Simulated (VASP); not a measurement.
Calculation: PBE GGA, VASP's PBE PAW potentials (set 64) (plane waves; VASP).

The input files of a VASP run:

**KPOINTS**
```
Regular mesh
0
G
 1 1 1
```

File POSCAR:
```
Ga32As31Se
1.0
 11.5222104216   0.0000000000   0.0000000000
  0.0000000000  11.5222104216   0.0000000000
  0.0000000000   0.0000000000  11.5222104216
Ga As Se
32 31 1
direct
  0.5000000000   0.0000000000   0.0000000000
  0.7500000000   0.2500000000   0.0000000000
  0.7500000000   0.0000000000   0.2500000000
  0.0000000000   0.0000000000   0.0000000000
  0.2500000000   0.2500000000   0.0000000000
  0.5000000000   0.5000000000   0.0000000000
  0.7500000000   0.7500000000   0.0000000000
  0.2500000000   0.0000000000   0.2500000000
  0.4978500000   0.2461890000   0.2537800000
  0.7490360000   0.4989270000   0.2513410000
  0.5000000000   0.0000000000   0.5000000000
  0.7523860000   0.2483360000   0.5042320000
  0.7500000000   0.0000000000   0.7500000000
  0.0000000000   0.5000000000   0.0000000000
  0.2500000000   0.7500000000   0.0000000000
  0.0000000000   0.2500000000   0.2500000000
  0.2500000000   0.5000000000   0.2500000000
  0.5000000000   0.7500000000   0.2500000000
  0.0000000000   0.0000000000   0.5000000000
  0.2500000000   0.2500000000   0.5000000000
  0.4995300000   0.4975620000   0.5034130000
  0.7500000000   0.7500000000   0.5000000000
  0.2500000000   0.0000000000   0.7500000000
  0.5000000000   0.2500000000   0.7500000000
  0.7500000000   0.5000000000   0.7500000000
  0.0000000000   0.7500000000   0.2500000000
  0.0000000000   0.5000000000   0.5000000000
  0.2500000000   0.7500000000   0.5000000000
  0.0000000000   0.2500000000   0.7500000000
  0.2500000000   0.5000000000   0.7500000000
  0.5000000000   0.7500000000   0.7500000000
  0.0000000000   0.7500000000   0.7500000000
  0.6250000000   0.1250000000   0.1250000000
  0.8750000000   0.3750000000   0.1250000000
  0.8750000000   0.1250000000   0.3750000000
  0.1250000000   0.1250000000   0.1250000000
  0.3750000000   0.3750000000   0.1250000000
  0.6250000000   0.6250000000   0.1250000000
  0.8750000000   0.8750000000   0.1250000000
  0.3750000000   0.1250000000   0.3750000000
  0.8750000000   0.6250000000   0.3750000000
  0.6250000000   0.1250000000   0.6250000000
  0.8750000000   0.3750000000   0.6250000000
  0.8750000000   0.1250000000   0.8750000000
  0.1250000000   0.6250000000   0.1250000000
  0.3750000000   0.8750000000   0.1250000000
  0.1250000000   0.3750000000   0.3750000000
  0.3750000000   0.6250000000   0.3750000000
  0.6250000000   0.8750000000   0.3750000000
  0.1250000000   0.1250000000   0.6250000000
  0.3750000000   0.3750000000   0.6250000000
  0.6250000000   0.6250000000   0.6250000000
  0.8750000000   0.8750000000   0.6250000000
  0.3750000000   0.1250000000   0.8750000000
  0.6250000000   0.3750000000   0.8750000000
  0.8750000000   0.6250000000   0.8750000000
  0.1250000000   0.8750000000   0.3750000000
  0.1250000000   0.6250000000   0.6250000000
  0.3750000000   0.8750000000   0.6250000000
  0.1250000000   0.3750000000   0.8750000000
  0.3750000000   0.6250000000   0.8750000000
  0.6250000000   0.8750000000   0.8750000000
  0.1250000000   0.8750000000   0.8750000000
  0.6254130000   0.3791350000   0.3785160000
```

**INCAR**
```
# general
SYSTEM  = Ga32As31Se
PREC    = Normal
ENCUT   = 400
LREAL   = Auto
LASPH   = .True.   # aspherical one-centre terms
ISYM    = 0
NELECT  = 255.0

# electronic loop
EDIFF   = 1E-5   # SCF stop (eV)
NELM    = 100
NELMIN  = 4
ALGO    = Fast   # Davidson, then RMM-DIIS
LMAXMIX = 4   # l cut-off of mixed one-centre charges

# smearing
ISMEAR  = 0   # Gaussian
SIGMA   = 0.05   # width (eV)

# functional
GGA     = PE   # PBE

# spin
ISPIN   = 2   # spin-polarised
MAGMOM  = 64*0.0156
NUPDOWN = 1

# ions
IBRION  = 2   # conjugate gradients
NSW     = 60   # most ionic steps
ISIF    = 2
EDIFFG  = -0.03   # ionic stop

# output
LWAVE   = .False.
LCHARG  = .False.
LORBIT  = 10
```

POTCAR, in this order: Ga As Se (PBE.64 set). Program: vasp_gam.

Output

OSZICAR:
```
       N       E                     dE             d eps       ncg     rms          rms(c)
DAV:   1     0.154022095046E+04    0.15402E+04   -0.92048E+04   640   0.112E+03
DAV:   2    -0.700831445994E+02   -0.16103E+04   -0.15315E+04   816   0.202E+02
DAV:   3    -0.261989557980E+03   -0.19191E+03   -0.18746E+03   760   0.723E+01
DAV:   4    -0.268262753678E+03   -0.62732E+01   -0.62259E+01   736   0.138E+01
DAV:   5    -0.268430207708E+03   -0.16745E+00   -0.16708E+00   816   0.214E+00    0.206E+01
RMM:   6    -0.263947803811E+03    0.44824E+01   -0.68552E+00   640   0.362E+00    0.120E+01
RMM:   7    -0.263277394639E+03    0.67041E+00   -0.10842E+01   644   0.436E+00    0.327E+00
RMM:   8    -0.263103166567E+03    0.17423E+00   -0.15091E+00   640   0.224E+00    0.129E+00
RMM:   9    -0.263123766696E+03   -0.20600E-01   -0.13977E-01   646   0.728E-01    0.978E-01
RMM:  10    -0.263102718402E+03    0.21048E-01   -0.27827E-02   647   0.285E-01    0.560E-01
RMM:  11    -0.263103576117E+03   -0.85771E-03   -0.50525E-02   647   0.293E-01    0.162E-01
RMM:  12    -0.263104418697E+03   -0.84258E-03   -0.62830E-03   654   0.143E-01    0.943E-02
RMM:  13    -0.263104053960E+03    0.36474E-03   -0.12310E-03   653   0.616E-02    0.324E-02
RMM:  14    -0.263104096019E+03   -0.42060E-04   -0.55657E-04   661   0.357E-02    0.253E-02
RMM:  15    -0.263104103944E+03   -0.79247E-05   -0.90631E-05   622   0.167E-02
   1 F= -.26310410E+03 E0= -.26307343E+03  d E =-.263104E+03  mag=     1.0000
       N       E                     dE             d eps       ncg     rms          rms(c)
DAV:   1    -0.263251697736E+03   -0.14760E+00   -0.26323E+00   704   0.281E+00    0.736E-01
RMM:   2    -0.263264559536E+03   -0.12862E-01   -0.22929E-01   642   0.753E-01    0.264E-01
RMM:   3    -0.263266550659E+03   -0.19911E-02   -0.32360E-02   670   0.300E-01    0.214E-01
RMM:   4    -0.263266561796E+03   -0.11137E-04   -0.53177E-03   664   0.118E-01    0.947E-02
RMM:   5    -0.263266702890E+03   -0.14109E-03   -0.13714E-03   692   0.566E-02    0.427E-02
RMM:   6    -0.263266720148E+03   -0.17258E-04   -0.22019E-04   643   0.237E-02    0.217E-02
RMM:   7    -0.263266725269E+03   -0.51214E-05   -0.82595E-05   556   0.141E-02
   2 F= -.26326673E+03 E0= -.26324140E+03  d E =-.162621E+00  mag=     1.0000
       N       E                     dE             d eps       ncg     rms          rms(c)
DAV:   1    -0.263288493932E+03   -0.21774E-01   -0.81113E-01   688   0.156E+00    0.402E-01
RMM:   2    -0.263292179835E+03   -0.36859E-02   -0.69531E-02   642   0.419E-01    0.129E-01
RMM:   3    -0.263292773514E+03   -0.59368E-03   -0.10190E-02   673   0.168E-01    0.103E-01
RMM:   4    -0.263292779932E+03   -0.64177E-05   -0.16542E-03   666   0.654E-02    0.457E-02
RMM:   5    -0.263292822608E+03   -0.42676E-04   -0.41768E-04   666   0.313E-02    0.224E-02
RMM:   6    -0.263292829137E+03   -0.65291E-05   -0.65302E-05   507   0.131E-02
   3 F= -.26329283E+03 E0= -.26326928E+03  d E =-.188725E+00  mag=     1.0000
       N       E                     dE             d eps       ncg     rms          rms(c)
DAV:   1    -0.263313161345E+03   -0.20339E-01   -0.63242E-01   672   0.146E+00    0.295E-01
RMM:   2    -0.263316521941E+03   -0.33606E-02   -0.45374E-02   641   0.374E-01    0.942E-02
RMM:   3    -0.263317156370E+03   -0.63443E-03   -0.71852E-03   666   0.150E-01    0.706E-02
RMM:   4    -0.263317136294E+03    0.20076E-04   -0.98790E-04   646   0.594E-02    0.288E-02
RMM:   5    -0.263317161854E+03   -0.25560E-04   -0.26251E-04   664   0.288E-02    0.146E-02
RMM:   6    -0.263317163001E+03   -0.11475E-05   -0.57679E-05   489   0.127E-02
   4 F= -.26331716E+03 E0= -.26329409E+03  d E =-.243339E-01  mag=     1.0000
       N       E                     dE             d eps       ncg     rms          rms(c)
DAV:   1    -0.263321135536E+03   -0.39737E-02   -0.42574E-01   688   0.119E+00    0.242E-01
RMM:   2    -0.263323449718E+03   -0.23142E-02   -0.30953E-02   640   0.309E-01    0.767E-02
RMM:   3    -0.263323873663E+03   -0.42395E-03   -0.48613E-03   662   0.124E-01    0.572E-02
RMM:   4    -0.263323861278E+03    0.12385E-04   -0.69381E-04   646   0.495E-02    0.234E-02
RMM:   5    -0.263323879441E+03   -0.18163E-04   -0.18743E-04   664   0.239E-02    0.123E-02
RMM:   6    -0.263323880163E+03   -0.72163E-06   -0.36450E-05   442   0.103E-02
   5 F= -.26332388E+03 E0= -.26330114E+03  d E =-.310510E-01  mag=     1.0000
       N       E                     dE             d eps       ncg     rms          rms(c)
DAV:   1    -0.263327575368E+03   -0.36959E-02   -0.98441E-02   704   0.580E-01    0.122E-01
RMM:   2    -0.263328037944E+03   -0.46258E-03   -0.71505E-03   641   0.151E-01    0.435E-02
RMM:   3    -0.263328135255E+03   -0.97310E-04   -0.12290E-03   684   0.620E-02    0.328E-02
RMM:   4    -0.263328131013E+03    0.42412E-05   -0.13202E-04   641   0.229E-02    0.150E-02
RMM:   5    -0.263328135146E+03   -0.41328E-05   -0.46742E-05   508   0.125E-02
   6 F= -.26332814E+03 E0= -.26330558E+03  d E =-.425498E-02  mag=     1.0000
       N       E                     dE             d eps       ncg     rms          rms(c)
DAV:   1    -0.263328837037E+03   -0.70602E-03   -0.60425E-02   696   0.454E-01    0.963E-02
RMM:   2    -0.263329111899E+03   -0.27486E-03   -0.44356E-03   641   0.119E-01    0.347E-02
RMM:   3    -0.263329177319E+03   -0.65420E-04   -0.80417E-04   686   0.493E-02    0.264E-02
RMM:   4    -0.263329176276E+03    0.10430E-05   -0.85901E-05   599   0.181E-02
   7 F= -.26332918E+03 E0= -.26330677E+03  d E =-.529611E-02  mag=     1.0000
       N       E                     dE             d eps       ncg     rms          rms(c)
DAV:   1    -0.263330274820E+03   -0.10975E-02   -0.59753E-02   672   0.443E-01    0.916E-02
RMM:   2    -0.263330574822E+03   -0.30000E-03   -0.38415E-03   640   0.110E-01    0.275E-02
RMM:   3    -0.263330630667E+03   -0.55845E-04   -0.60218E-04   672   0.451E-02    0.224E-02
RMM:   4    -0.263330629880E+03    0.78767E-06   -0.78211E-05   584   0.172E-02
   8 F= -.26333063E+03 E0= -.26330821E+03  d E =-.145360E-02  mag=     1.0000
       N       E                     dE             d eps       ncg     rms          rms(c)
DAV:   1    -0.263330764168E+03   -0.13350E-03   -0.95156E-03   744   0.177E-01    0.370E-02
RMM:   2    -0.263330812653E+03   -0.48485E-04   -0.62637E-04   640   0.444E-02    0.119E-02
RMM:   3    -0.263330823312E+03   -0.10659E-04   -0.10662E-04   586   0.187E-02    0.989E-03
RMM:   4    -0.263330823540E+03   -0.22823E-06   -0.12608E-05   389   0.697E-03
   9 F= -.26333082E+03 E0= -.26330839E+03  d E =-.164726E-02  mag=     1.0000
       N       E                     dE             d eps       ncg     rms          rms(c)
DAV:   1    -0.263330832601E+03   -0.92891E-05   -0.91936E-04   736   0.551E-02    0.119E-02
RMM:   2    -0.263330837226E+03   -0.46246E-05   -0.61377E-05   516   0.138E-02    0.390E-03
RMM:   3    -0.263330838237E+03   -0.10116E-05   -0.99207E-06   351   0.584E-03    0.310E-03
RMM:   4    -0.263330838330E+03   -0.92483E-07   -0.12971E-06   212   0.221E-03
  10 F= -.26333084E+03 E0= -.26330840E+03  d E =-.166205E-02  mag=     1.0000
       N       E                     dE             d eps       ncg     rms          rms(c)
DAV:   1    -0.263331316436E+03   -0.47820E-03   -0.21693E-02   672   0.273E-01    0.512E-02
RMM:   2    -0.263331407737E+03   -0.91301E-04   -0.12832E-03   640   0.646E-02    0.177E-02
RMM:   3    -0.263331426457E+03   -0.18720E-04   -0.21018E-04   675   0.268E-02    0.144E-02
RMM:   4    -0.263331426047E+03    0.41045E-06   -0.27332E-05   420   0.102E-02
  11 F= -.26333143E+03 E0= -.26330892E+03  d E =-.587717E-03  mag=     1.0000
```

OUTCAR:
```
------------------------ aborting loop because EDIFF is reached ----------------------------------------
  FORCE on cell =-STRESS in cart. coord.  units (eV):
  Direction    XX          YY          ZZ          XY          YZ          ZX
  --------------------------------------------------------------------------------------
  Total      -12.2819277    -12.2757773    -12.3503232      0.3225981     -0.0038017     -0.0780894
  in kB      -12.8638128    -12.8573710    -12.9354488      0.3378819     -0.0039818     -0.0817891
  external PRESSURE =     -12.8855442 kB  Pullay stress =       0.0000000 kB
  volume of cell :     1529.70
      direct lattice vectors                 reciprocal lattice vectors
    11.522210422  0.000000000  0.000000000     0.086788903  0.000000000  0.000000000
     0.000000000 11.522210422  0.000000000     0.000000000  0.086788903  0.000000000
     0.000000000  0.000000000 11.522210422     0.000000000  0.000000000  0.086788903
  FREE ENERGIE OF THE ION-ELECTRON SYSTEM (eV)
  ---------------------------------------------------
  free  energy   TOTEN  =      -263.3314260466 eV

  energy  without entropy=     -263.2864138042  energy(sigma->0) =     -263.30891993

 total charge

# of ion       s       p       d       tot
------------------------------------------
    1        1.057   1.128   0.123   2.309
    2        1.058   1.131   0.124   2.313
    3        1.058   1.131   0.124   2.313
    4        1.057   1.130   0.124   2.311
    5        1.057   1.128   0.123   2.309
    6        1.058   1.131   0.124   2.313
    7        1.057   1.128   0.123   2.309
    8        1.057   1.128   0.123   2.309
    9        1.068   1.072   0.123   2.263
   10        1.068   1.072   0.123   2.264
   11        1.058   1.130   0.124   2.312
   12        1.068   1.071   0.123   2.262
   13        1.057   1.128   0.123   2.309
   14        1.057   1.128   0.123   2.309
   15        1.057   1.130   0.124   2.312
   16        1.058   1.130   0.124   2.312
   17        1.058   1.131   0.124   2.313
   18        1.058   1.131   0.124   2.312
   19        1.057   1.128   0.123   2.308
   20        1.058   1.130   0.124   2.312
   21        1.068   1.071   0.123   2.262
   22        1.058   1.130   0.124   2.312
   23        1.057   1.130   0.124   2.311
   24        1.058   1.131   0.124   2.313
   25        1.058   1.130   0.124   2.312
   26        1.057   1.128   0.123   2.309
   27        1.058   1.130   0.124   2.312
   28        1.057   1.128   0.123   2.309
   29        1.057   1.128   0.123   2.308
   30        1.057   1.128   0.123   2.309
   31        1.057   1.128   0.123   2.309
   32        1.057   1.130   0.124   2.312
   33        1.199   1.580   0.024   2.803
   34        1.199   1.579   0.024   2.803
   35        1.199   1.579   0.024   2.802
   36        1.198   1.582   0.024   2.804
   37        1.199   1.580   0.024   2.803
   38        1.199   1.579   0.024   2.802
   39        1.198   1.582   0.024   2.804
   40        1.199   1.579   0.024   2.802
   41        1.199   1.579   0.024   2.802
   42        1.199   1.579   0.024   2.803
   43        1.199   1.579   0.024   2.802
   44        1.198   1.582   0.024   2.804
   45        1.198   1.582   0.024   2.804
   46        1.198   1.582   0.024   2.804
   47        1.198   1.584   0.024   2.806
   48        1.199   1.580   0.024   2.802
   49        1.198   1.584   0.024   2.806
   50        1.198   1.581   0.024   2.803
   51        1.199   1.579   0.024   2.802
   52        1.199   1.579   0.024   2.802
   53        1.198   1.582   0.024   2.804
   54        1.198   1.582   0.024   2.804
   55        1.198   1.584   0.024   2.806
   56        1.198   1.581   0.024   2.803
   57        1.198   1.579   0.024   2.802
   58        1.198   1.582   0.024   2.804
   59        1.198   1.582   0.024   2.803
   60        1.198   1.579   0.024   2.801
   61        1.198   1.582   0.024   2.804
   62        1.198   1.579   0.024   2.801
   63        1.198   1.581   0.024   2.802
   64        1.444   2.368   0.021   3.833
--------------------------------------------------
tot         72.485  87.280   4.718 164.482

 magnetization (x)

# of ion       s       p       d       tot
------------------------------------------
    1       -0.000   0.003   0.002   0.005
    2       -0.000   0.003   0.002   0.005
    3       -0.000   0.003   0.002   0.005
    4       -0.000   0.003   0.002   0.005
    5       -0.000   0.003   0.002   0.005
    6       -0.000   0.003   0.002   0.005
    7       -0.000   0.003   0.002   0.005
    8       -0.000   0.003   0.002   0.005
    9        0.000   0.002   0.002   0.004
   10        0.000   0.002   0.002   0.004
   11       -0.000   0.003   0.002   0.005
   12        0.000   0.002   0.002   0.004
   13       -0.000   0.003   0.002   0.005
   14       -0.000   0.003   0.002   0.005
   15       -0.000   0.003   0.002   0.005
   16       -0.000   0.003   0.002   0.005
   17       -0.000   0.003   0.002   0.005
...
```
(Selected blocks of OUTCAR.)

**CONTCAR**
```
Ga32As31Se
   1.00000000000000
    11.5222104216000005    0.0000000000000000    0.0000000000000000
     0.0000000000000000   11.5222104216000005    0.0000000000000000
     0.0000000000000000    0.0000000000000000   11.5222104216000005
  Ga              As              Se
    32    31     1
Direct
     0.4993006338360790    0.9995051125197102    0.9999949361990996
     0.7498478882868843    0.2499344993984846    0.9992295947775014
     0.7499683427196627    0.9988652344835115    0.2502394111770422
     0.0000940294740563    0.9998616091531147    0.0000272928452105
     0.2497097968068741    0.2493140698751466    0.0000057777623790
     0.4999587710069850    0.4997312460430698    0.9992882936169402
     0.7506694196831334    0.7503576969848783    0.9998758265827196
     0.2493624071933533    0.9992849140110531    0.2493749246635260
     0.4945553569784131    0.2443968251037622    0.2451351859984311
     0.7552391575605402    0.5051826821055619    0.2448777433690022
     0.5000751000350304    0.9987593468204810    0.5003523193953024
     0.7554885527991565    0.2446803146209967    0.5060538083028373
     0.7507023614263486    0.9992831245557622    0.7508846935962578
     0.0003904646377019    0.5006643468445419    0.9999317002393450
     0.2498873600178015    0.7500280033008817    0.0000465559338545
     0.0010707189786762    0.2499338587808862    0.2502668529774433
     0.2489659236687774    0.4998687114666223    0.2502201205346662
     0.4999994908456217    0.7509284108369162    0.2503621203810183
     0.0004776263343942    0.9993159063414661    0.5008035331317454
     0.2488273489627285    0.2498947177958253    0.5002776006941544
     0.4944318898492492    0.5052513294594493    0.5060647987866237
     0.7499814042733711    0.7511215575852743    0.5001216133931953
     0.2498962790224439    0.9998119524004310    0.7502979542248510
     0.5000462092136385    0.2497562772324976    0.7514193463497034
     0.7499722474027066    0.5000050484245949    0.7513678409520673
     0.0004968404868154    0.7503694503711696    0.2494223566035530
     0.0010975683414082    0.5000264965718665    0.5001154213511532
     0.2495368625495559    0.7503953166897763    0.5007683833009812
     0.0006148321436136    0.2493305028891827    0.7509778558576837
     0.2493212443504649    0.5006265821277561    0.7509140139041145
     0.4993123339993434    0.7505043130703087    0.7509997312081769
     0.0001087187292923    0.7500914847894067    0.7502221540202688
     0.6258524729108305    0.1244693145083926    0.1247235296734562
     0.8754475780764028    0.3740415628098495    0.1246427258233571
     0.8754749903367137    0.1244696242185768    0.3743294485287473
     0.1249169711268837    0.1248457676036358    0.1249402500640961
     0.3746130955949600    0.3757337056064389    0.1248088547772151
     0.6240709455703718    0.6254150973799384    0.1246220565937973
     0.8751487655142515    0.8750593742754134    0.1249612454543826
     0.3743405904590809    0.1242108247371284    0.3761302035925304
     0.8754875287610657    0.6254606920696045    0.3758885286622911
     0.6242038670072921    0.1242914766398285    0.6258366734167548
     0.8757749731835389    0.3760164827563164    0.6258964806399561
     0.8750676058365834    0.1248570592997909    0.8752566021204972
     0.1251392632296175    0.6250838857812605    0.1249720480666748
     0.3748689467660641    0.8747918281123359    0.1250010306285733
     0.1250469425626578    0.3749674611709350    0.3750585443092659
     0.3745228975049060    0.6253505285312585    0.3743477094938363
     0.6249749736703379    0.8749777088297208    0.3750731978072214
     0.1249513221798963    0.1247932661669315    0.6252852404926572
     0.3742458997301205    0.3739250244873509    0.6259975212370024
     0.6258780469415703    0.6256398338960810    0.6258030434428522
     0.8751180698926738    0.8748799847832699    0.6252199251776753
     0.3748400040654129    0.1247636849331265    0.8751867049316752
     0.6249743150772041    0.3749429506469605    0.8751571263256231
     0.8751818875890304    0.6251722682133970    0.8751039186886667
     0.1249736824103439    0.8748735019818252    0.3750157892084182
     0.1249732548605625    0.6251552470223379    0.6252161148799161
     0.3748813759362727    0.8749333171708584    0.6252946131059078
     0.1250303011914101    0.3749913157446377    0.8754397599221089
     0.3748644377125975    0.6250031144937727    0.8753080030796866
     0.6249926707705683    0.8749838566862703    0.8753662220472712
     0.1249910404312620    0.8749637976548985    0.8750652590875818
     0.6249591014853942    0.3750044991334763    0.3753938665894526
```

The cell is charged, with a uniform compensating background. The supercell is sampled at Γ alone, which is coarse: total energies, pressure and levels can be off, energies of defects by several tenths of an eV.

The cell is a supercell with a defect, built from GaAs (zinc blende): Se_As, charge +2. Se on an As site is a single donor, so the second electron is taken from the valence band: the unpaired spin is spread thinly over the whole cell, and the run shows a delocalised hole beside the +1 donor, not a true +2 state of the defect.
